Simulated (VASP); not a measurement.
Calculation: PBE GGA, VASP's PBE PAW potentials (set 64) (plane waves; VASP).

VASP ran on this input.

POSCAR:
```
MoSi2
1
   -1.6286880000     1.5614430000     3.8075650000
    1.6286880000    -1.5614430000     3.8075650000
    1.6286880000     1.5614430000    -3.8075650000
Si Mo
2 1
Direct
  0.6650000000   0.6650000000   0.0000000000
  0.3350000000   0.3350000000   0.0000000000
 -0.0000000000   0.0110170000   0.0110170000
```

INCAR:
```
LWAVE  =  .False.
ENCUT  =  400
LREAL  =  .False.
LMAXMIX  =  4   ! l cut-off of mixed one-centre charges
NELM  =  100   ! most electronic steps
ISMEAR  =  1   ! Methfessel-Paxton
SIGMA  =  0.1   ! width (eV)
SYSTEM  =  MoSi2
EDIFF  =  1E-2   ! SCF stop (eV)
PREC  =  Accurate
ALGO  =  Normal   ! blocked Davidson
LASPH  =  .True.
GGA  =  PE
ISIF  =  2   ! forces and stress, cell fixed
LCHARG  =  .False.
```

**KPOINTS**
```
Automatic mesh
0
Gamma
12 12 12
0 0 0
```

POTCAR, in this order: Si Mo_sv (PBE.64 set). Program: vasp_std.

The resulting files:

OUTCAR:
```
 ion  position               nearest neighbor table
   1  0.665  0.665  0.000-   2 2.51   3 2.55   3 2.56   3 2.56   2 2.60   2 2.60   2 2.60   2 2.60
                             3 2.61   3 2.61
   2  0.335  0.335  0.000-   1 2.51   3 2.55   3 2.56   3 2.56   1 2.60   1 2.60   1 2.60   1 2.60
                             3 2.61   3 2.61
   3  0.000  0.011  0.011-   1 2.55   2 2.55   2 2.56   1 2.56   1 2.56   2 2.56   1 2.61   2 2.61
                             1 2.61   2 2.61
  LATTYP: Found a body centered orthorhombic cell.
 ALAT       =     3.1228860000
 B/A-ratio  =     1.0430659332
 C/A-ratio  =     2.4384911905
 Subroutine PRICEL returns:
 Original cell was already a primitive cell.
 Subroutine GETGRP returns: Found  4 space group operations
The static configuration has the point symmetry C_2v.
The dynamic configuration has the point symmetry C_2v.
 Subroutine INISYM returns: Found  4 space group operations
 Subroutine IBZKPT returns following result:
 Found    280 irreducible k-points:

 Following reciprocal coordinates:
            Coordinates               Weight
  0.000000  0.000000  0.000000      1.000000
  0.083333  0.000000 -0.000000      4.000000
  0.166667  0.000000  0.000000      4.000000
  0.250000  0.000000  0.000000      4.000000
  0.333333  0.000000 -0.000000      4.000000
  0.416667  0.000000 -0.000000      4.000000
  0.500000  0.000000  0.000000      2.000000
  0.000000  0.083333  0.000000      4.000000
  0.083333  0.083333 -0.000000      8.000000
  0.166667  0.083333 -0.000000      8.000000
  0.250000  0.083333 -0.000000      8.000000
  0.333333  0.083333 -0.000000      8.000000
  0.416667  0.083333  0.000000      8.000000
  0.500000  0.083333  0.000000      8.000000
 -0.416667  0.083333  0.000000      8.000000
 -0.333333  0.083333  0.000000      8.000000
 -0.250000  0.083333  0.000000      8.000000
 -0.166667  0.083333 -0.000000      8.000000
...
```

### OSZICAR
```
       N       E                     dE             d eps       ncg     rms          rms(c)
DAV:   1     0.975515457131E+02    0.97552E+02   -0.10053E+04  8520   0.115E+03
DAV:   2    -0.218542919816E+02   -0.11941E+03   -0.11779E+03 10507   0.299E+02
DAV:   3    -0.239896388170E+02   -0.21353E+01   -0.21177E+01 11062   0.370E+01
DAV:   4    -0.239997564645E+02   -0.10118E-01   -0.10116E-01  9870   0.291E+00
DAV:   5    -0.239998283175E+02   -0.71853E-04   -0.71843E-04  8708   0.234E-01    0.236E+01
DAV:   6    -0.232566594517E+02    0.74317E+00   -0.67296E+00  9856   0.183E+01    0.546E+00
DAV:   7    -0.231510266656E+02    0.10563E+00   -0.87981E-01  9429   0.622E+00    0.494E+00
DAV:   8    -0.231193258583E+02    0.31701E-01   -0.98674E-02 10003   0.270E+00    0.419E-01
DAV:   9    -0.231188885328E+02    0.43733E-03   -0.16440E-03  4466   0.376E-01
   1 F= -.23118889E+02 E0= -.23118963E+02  d E =0.223539E-03
```

File OUTCAR:
```
------------------------ aborting loop because EDIFF is reached ----------------------------------------
  FORCE on cell =-STRESS in cart. coord.  units (eV):
  Direction    XX          YY          ZZ          XY          YZ          ZX
  --------------------------------------------------------------------------------------
  Total        0.5254207      3.5784077      5.0856594      0.0000000      0.0000000      0.0000000
  in kB       21.7343393    148.0229493    210.3713081      0.0000000      0.0000000      0.0000000
  external PRESSURE =     126.7095322 kB  Pullay stress =       0.0000000 kB
  volume of cell :       38.73
      direct lattice vectors                 reciprocal lattice vectors
    -1.628688000  1.561443000  3.807565000     0.000000000  0.320216620  0.131317522
     1.628688000 -1.561443000  3.807565000     0.306995569  0.000000000  0.131317522
     1.628688000  1.561443000 -3.807565000     0.306995569  0.320216620  0.000000000
 POSITION                                       TOTAL-FORCE (eV/Angst)
 -----------------------------------------------------------------------------------
      0.00000      0.00000      5.06406         0.201582     -0.000000      0.116273
      0.00000      0.00000      2.55107         0.201582     -0.000000     -0.116273
      0.03589      0.00000      0.00000        -0.403164      0.000000     -0.000000
 -----------------------------------------------------------------------------------
    total drift:                               -0.001396     -0.000000     -0.000000
  FREE ENERGIE OF THE ION-ELECTRON SYSTEM (eV)
  ---------------------------------------------------
  free  energy   TOTEN  =       -23.1188885328 eV

  energy  without entropy=      -23.1191120720  energy(sigma->0) =      -23.11896305
```
(Selected blocks of OUTCAR.)

OUTCAR:
```
 val. band max:       12.7617934468   @ k =   0.0000   0.0833   0.0000

 cond. band min:      12.7844036342   @ k =  -0.0833  -0.1667   0.0833


 Fermi energy:        12.7667714251

 k-point     1 :       0.0000    0.0000    0.0000
  band No.  band energies     occupation
      1     -47.8426      2.00000
      2     -22.0143      2.00000
      3     -22.0081      2.00000
      4     -21.8846      2.00000
      5      -0.8737      2.00000
      6       6.2434      2.00000
      7       9.5791      2.00000
      8       9.6290      2.00000
      9       9.8107      2.00000
     10      10.3918      2.00000
     11      13.0900     -0.00005
     12      15.4936      0.00000
     13      15.8935      0.00000
     14      16.4677      0.00000
     15      16.6720      0.00000

 k-point     2 :       0.0833    0.0000   -0.0000
  band No.  band energies     occupation
      1     -47.8409      2.00000
      2     -22.0120      2.00000
      3     -22.0066      2.00000
      4     -21.9068      2.00000
      5      -0.7394      2.00000
      6       6.2639      2.00000
      7       9.2664      2.00000
      8       9.6614      2.00000
      9       9.6847      2.00000
     10      10.6595      2.00000
     11      12.6235      2.06102
     12      15.4251      0.00000
     13      15.9268      0.00000
     14      16.3768      0.00000
     15      16.4206      0.00000

 k-point     3 :       0.1667    0.0000    0.0000
  band No.  band energies     occupation
      1     -47.8362      2.00000
      2     -22.0059      2.00000
      3     -22.0024      2.00000
      4     -21.9674      2.00000
      5      -0.3442      2.00000
      6       6.2764      2.00000
      7       8.4232      2.00000
      8       9.6759      2.00000
      9       9.9385      2.00000
     10      10.8899      2.00000
     11      11.8002      2.00000
     12      14.8378      0.00000
     13      15.0960      0.00000
     14      16.9470      0.00000
     15      17.0940      0.00000
...
```

The compound is MoSi2 in a distorted form of the tetragonal MoSi2 type structure: the cell is strained to orthorhombic and the Mo atom is moved off its symmetric site, so the forces and stress are those of the distorted crystal. The cell was not relaxed at this level. The run is one of a series of settings (EDIFF = 1E-2 against the base run), some of them coarse on purpose.
